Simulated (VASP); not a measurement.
All values below come from PBE GGA, VASP's PBE PAW potentials (set 64) (plane waves; VASP).

Input for VASP

### KPOINTS
```
Automatic
0
G
1 1 1
```

### INCAR
```
SYSTEM = In32P31
PREC = Normal; ENCUT = 400; LREAL = Auto
LASPH = .True.; ISYM = 0; NELECT = 249.0
EDIFF = 1E-6; NELM = 100; NELMIN = 4
ALGO = Fast; LMAXMIX = 4
ISMEAR = 0; SIGMA = 0.05
GGA = PE
ISPIN = 2; MAGMOM = 63*0.0476; NUPDOWN = 3
LWAVE = .True.; LCHARG = .False.; LORBIT = 11
LHYPERFINE = .True.
```

File POSCAR:
```
In32P31
1
   11.9995217336     0.0000000000     0.0000000000
    0.0000000000    11.9995217336     0.0000000000
    0.0000000000     0.0000000000    11.9995217336
In P
32 31
Direct
  0.4996259973   0.0005831007   0.0006796429
  0.7501437185   0.2497912901   0.9992922245
  0.7495216670   0.9991968489   0.2498105168
  0.0003076440   0.9996434014   0.9998030055
  0.2506829812   0.2495184791   0.0006203995
  0.4999903949   0.5002006151   0.9992410138
  0.7504859072   0.7493000141   0.0006603986
  0.2506617117   0.0006189243   0.2496363770
  0.5005601741   0.2513010529   0.2504501142
  0.7486265508   0.4990746028   0.2507073931
  0.4998764743   0.9993127261   0.4995334644
  0.7537511356   0.2464916976   0.5035211635
  0.7505579119   0.0002697142   0.7496451655
  0.9993731149   0.5003850919   0.0006546115
  0.2497715987   0.7502237488   0.9997892593
  0.0008116531   0.2504149984   0.2497817021
  0.2493698552   0.5002366195   0.2501511691
  0.4997984484   0.7506041354   0.2501918342
  0.9998208213   0.0000988842   0.5005654063
  0.2493272974   0.2498038577   0.5000358940
  0.5011861481   0.4985478415   0.4984937767
  0.7500921444   0.7505352887   0.5000475398
  0.2497924338   0.9996443183   0.7503020185
  0.4998493750   0.2503225877   0.7506968318
  0.7495515715   0.5002324737   0.7506895992
  0.9992450612   0.7492637507   0.2496466270
  0.0007267349   0.5002306099   0.4995206965
  0.2507880267   0.7492548813   0.5005234035
  0.9997234499   0.2494446473   0.7496967488
  0.2506486384   0.5003366598   0.7492060451
  0.4996823161   0.7493283166   0.7491999308
  0.0003227748   0.7502736626   0.7502910780
  0.6254413502   0.1266444657   0.1263913230
  0.8733547344   0.3744636974   0.1263781376
  0.8744139782   0.1255852945   0.3735895523
  0.1249192606   0.1251093915   0.1251091597
  0.3761736683   0.3759532042   0.1261550841
  0.6242229625   0.6237790603   0.1263022344
  0.8747988244   0.8751218273   0.1252091824
  0.3764715744   0.1266500581   0.3753575332
  0.8732862065   0.6234595678   0.3753308047
  0.6237744567   0.1257685108   0.6241852534
  0.8743740202   0.3763848675   0.6242917349
  0.8750070780   0.1249842065   0.8749538428
  0.1249493699   0.6249244490   0.1251038848
  0.3751059027   0.8749271955   0.1251762760
  0.1251485391   0.3750019482   0.3749890741
  0.3763949070   0.6235866528   0.3745519877
  0.6250195771   0.8747583365   0.3750559396
  0.1250721762   0.1250207447   0.6249523853
  0.3764704857   0.3744315212   0.6233003813
  0.6253541554   0.6234192226   0.6232267899
  0.8748054381   0.8747512790   0.6248344860
  0.3751923717   0.1250862891   0.8748414877
  0.6250331971   0.3749385538   0.8750943790
  0.8748865151   0.6248243919   0.8747830384
  0.1253153404   0.8745565897   0.3748526007
  0.1247859748   0.6248644461   0.6247599068
  0.3752041494   0.8752361979   0.6247450185
  0.1251799173   0.3750442689   0.8751459134
  0.3750193883   0.6249925924   0.8748089433
  0.6249731472   0.8748289640   0.8751462406
  0.1250326003   0.8749603635   0.8750243730
```

POTCAR, in this order: In P (PBE.64 set). Program: vasp_gam. Read from the step before: WAVECAR.

**Question.** What will the output report for the number of irreducible k-points (NKPTS), largest plane-wave count, FFT grid (NGX, NGY, NGZ)?

**Answer.** 
```yaml
number of irreducible k-points (NKPTS): 1
largest_plane_wave_count: 15720
FFT grid (NGX, NGY, NGZ): 60 × 60 × 60
```

The cell is a supercell with a defect, built from InP (zinc blende): vac_P, charge +2.
